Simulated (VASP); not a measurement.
```
Ga
1.0
    2.26000    -3.83000     0.00000
    2.26000     3.83000     0.00000
    0.00000     0.00000     4.53000
Ga
4
Direct
  0.15490   0.84510   0.91900
  0.34510   0.65490   0.41900
  0.65490   0.34510   0.58100
  0.84510   0.15490   0.08100
```

The base run (VASP): PBE GGA, plane waves, VASP's PBE PAW potentials (set 64). Settings: 400 eV cut-off, 7×7×6 Γ-centred mesh, first-order Methfessel-Paxton smearing of 0.10 eV, potentials Ga_d.

The base run took about 2 core-minutes. Costs are core time on shared hosts, one run each; read them as rough ratios.

Pressures at a finite cut-off, here 400 eV, hold a Pulay part; the rows that change only ENCUT show its size.

| setting | cost over the base run | electronic steps | bands | pressure (GPa) |
|---|---|---|---|---|
| ENCUT = 520, POTCAR Ga (PBE.64 set) | within a factor of 2 | 11 | 10 | 2.23 |
| base run | reference | 13 | 31 | 1.49 |
| ENCUT = 520 | within a factor of 2 | 13 | 31 | 1.92 |
| ENCUT = 800 | within a factor of 2 | 13 | 31 | 1.93 |
| ENCUT = 800, POTCAR Ga_h (PBE.64 set) | about 2 times | 11 | 31 | (withheld) |

Q: Complete the blanks.

A: 
- ENCUT = 800, POTCAR Ga_h (PBE.64 set), pressure (GPa): 1.74

Left out are runs that failed, have no time on record or changed the cell.

The compound is Ga in the alpha structure. The cell was not relaxed at this level.
